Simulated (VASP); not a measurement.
Consider the following.

```
CELL_PARAMETERS angstrom
     12.67330     0.00000     0.00000
      0.00000    12.67330     0.00000
      0.00000     0.00000    12.04148
ATOMIC_POSITIONS crystal
  In 0.00000 0.00000 0.25000
  In 0.00000 0.00000 0.75000
  In 0.00000 0.33333 0.25000
  In 0.00000 0.33333 0.75000
  In 0.00000 0.66667 0.25000
  In 0.00000 0.66667 0.75000
  In 0.33333 0.00000 0.25000
  In 0.33333 0.00000 0.75000
  In 0.33333 0.33333 0.75000
  In 0.33333 0.66667 0.25000
  In 0.33333 0.66667 0.75000
  In 0.66667 0.00000 0.25000
  In 0.66667 0.00000 0.75000
  In 0.66667 0.33333 0.25000
  In 0.66667 0.33333 0.75000
  In 0.66667 0.66667 0.25000
  In 0.66667 0.66667 0.75000
  Ga 0.16667 0.16667 0.00000
  Ga 0.16667 0.16667 0.50000
  Ga 0.16667 0.50000 0.00000
  Ga 0.16667 0.50000 0.50000
  Ga 0.16667 0.83333 0.00000
  Ga 0.16667 0.83333 0.50000
  Ga 0.50000 0.16667 0.00000
  Ga 0.50000 0.16667 0.50000
  Ga 0.50000 0.50000 0.00000
  Ga 0.50000 0.50000 0.50000
  Ga 0.50000 0.83333 0.00000
  Ga 0.50000 0.83333 0.50000
  Ga 0.83333 0.16667 0.00000
  Ga 0.83333 0.16667 0.50000
  Ga 0.83333 0.50000 0.00000
  Ga 0.83333 0.50000 0.50000
  Ga 0.83333 0.83333 0.00000
  Ga 0.83333 0.83333 0.50000
  As 0.16667 0.00000 0.38424
  As 0.00000 0.16667 0.11576
  As 0.16667 0.00000 0.88424
  As 0.00000 0.16667 0.61576
  As 0.16332 0.33118 0.38777
  As 0.00000 0.50000 0.11576
  As 0.16667 0.33333 0.88424
  As 0.00000 0.50000 0.61576
  As 0.16667 0.66667 0.38424
  As 0.00000 0.83333 0.11576
  As 0.16667 0.66667 0.88424
  As 0.00000 0.83333 0.61576
  As 0.50000 0.00000 0.38424
  As 0.33424 0.16859 0.11409
  As 0.50000 0.00000 0.88424
  As 0.33333 0.16667 0.61576
  As 0.49666 0.33364 0.38577
  As 0.33014 0.50182 0.11664
  As 0.50000 0.33333 0.88424
  As 0.33333 0.50000 0.61576
  As 0.50000 0.66667 0.38424
  As 0.33333 0.83333 0.11576
  As 0.50000 0.66667 0.88424
  As 0.33333 0.83333 0.61576
  As 0.83333 0.00000 0.38424
  As 0.66667 0.16667 0.11576
  As 0.83333 0.00000 0.88424
  As 0.66667 0.16667 0.61576
  As 0.83333 0.33333 0.38424
  As 0.66667 0.50000 0.11576
  As 0.83333 0.33333 0.88424
  As 0.66667 0.50000 0.61576
  As 0.83333 0.66667 0.38424
  As 0.66667 0.83333 0.11576
  As 0.83333 0.66667 0.88424
  As 0.66667 0.83333 0.61576
```

The numbers are results of PBE GGA, VASP's PBE PAW potentials (set 64) (plane waves; VASP), not measurements. Numerical set-up: PREC = Normal, LREAL = Auto, ISYM = 0, EDIFF = 1E-5, 400 eV cut-off, 1×1×1 Γ-centred mesh, Gaussian smearing of 0.050 eV, potentials In Ga As. The cell's moment is fixed (NUPDOWN = 1).

The supercell is sampled at Γ alone, which is coarse: total energies, pressure and levels can be off, energies of defects by several tenths of an eV. The run has a spin-polarised start.

**Question.** The ions are relaxed. Which structure does the run end with?

**Answer.** 
```
CELL_PARAMETERS angstrom
     12.67330     0.00000     0.00000
      0.00000    12.67330     0.00000
      0.00000     0.00000    12.04148
ATOMIC_POSITIONS crystal
  In 0.00098 0.00093 0.25011
  In 0.00046 0.00068 0.75033
  In 0.00769 0.33385 0.24976
  In 0.99984 0.33381 0.74855
  In 0.00078 0.66544 0.24927
  In 0.00050 0.66556 0.74923
  In 0.33397 0.00816 0.25035
  In 0.33353 0.99999 0.75170
  In 0.33356 0.33354 0.75000
  In 0.33377 0.65874 0.24992
  In 0.33336 0.66642 0.75105
  In 0.66545 0.00074 0.25075
  In 0.66533 0.00079 0.75078
  In 0.65809 0.33378 0.25030
  In 0.66636 0.33377 0.74904
  In 0.66544 0.66559 0.25008
  In 0.66516 0.66550 0.74992
  Ga 0.17288 0.16748 0.00404
  Ga 0.16717 0.17274 0.49641
  Ga 0.17333 0.49925 0.00304
  Ga 0.16750 0.49373 0.49586
  Ga 0.16706 0.83333 0.00186
  Ga 0.16710 0.83328 0.49931
  Ga 0.49371 0.16762 0.00439
  Ga 0.49914 0.17378 0.49682
  Ga 0.49360 0.49931 0.00412
  Ga 0.49909 0.49324 0.49542
  Ga 0.49942 0.83317 0.00313
  Ga 0.49957 0.83334 0.50068
  Ga 0.83320 0.16714 0.00082
  Ga 0.83316 0.16718 0.49851
  Ga 0.83321 0.49964 0.99944
  Ga 0.83283 0.49956 0.49714
  Ga 0.83309 0.83322 0.00050
  Ga 0.83324 0.83328 0.49954
  As 0.16736 0.00179 0.38622
  As 0.00168 0.16722 0.11385
  As 0.16719 0.00022 0.88722
  As 0.00009 0.16717 0.61324
  As 0.18501 0.33299 0.37469
  As 0.00181 0.49940 0.11251
  As 0.16594 0.33316 0.88588
  As 0.99976 0.49947 0.61209
  As 0.16720 0.66484 0.38579
  As 0.99998 0.83343 0.11492
  As 0.16704 0.66671 0.88653
  As 0.00053 0.83349 0.61386
  As 0.49961 0.00194 0.38761
  As 0.33316 0.18621 0.12598
  As 0.49931 0.99992 0.88813
  As 0.33310 0.16590 0.61415
  As 0.47983 0.33314 0.37404
  As 0.33308 0.48128 0.12526
  As 0.50053 0.33352 0.88665
  As 0.33352 0.50055 0.61329
  As 0.49958 0.66508 0.38679
  As 0.33311 0.83349 0.11695
  As 0.49922 0.66664 0.88746
  As 0.33304 0.83337 0.61432
  As 0.83345 0.00017 0.38523
  As 0.66486 0.16723 0.11441
  As 0.83311 0.00048 0.88630
  As 0.66644 0.16736 0.61365
  As 0.83307 0.33314 0.38324
  As 0.66509 0.49965 0.11340
  As 0.83310 0.33304 0.88595
  As 0.66621 0.49943 0.61238
  As 0.83330 0.66661 0.38447
  As 0.66656 0.83333 0.11555
  As 0.83303 0.66621 0.88527
  As 0.66622 0.83338 0.61477
``` The cell ends with 1.00 μB, on the first 30 sites 0.01 0.01 0.00 0.01 0.01 0.01 0.00 0.01 0.01 0.00 0.01 0.01 0.01 0.00 0.01 0.01 0.01 0.00 0.00 0.00 0.00 0.00 0.00 0.00 0.00 0.00 0.00 0.00 0.00 0.00 μB.

**Question.** How much energy does the relaxation gain?

**Answer.** The energy (σ→0) changes by -5.2 meV/atom, in 14 ionic steps.

The cell is a supercell with a defect, built from a database entry that may be metastable or hypothetical: vac_In.
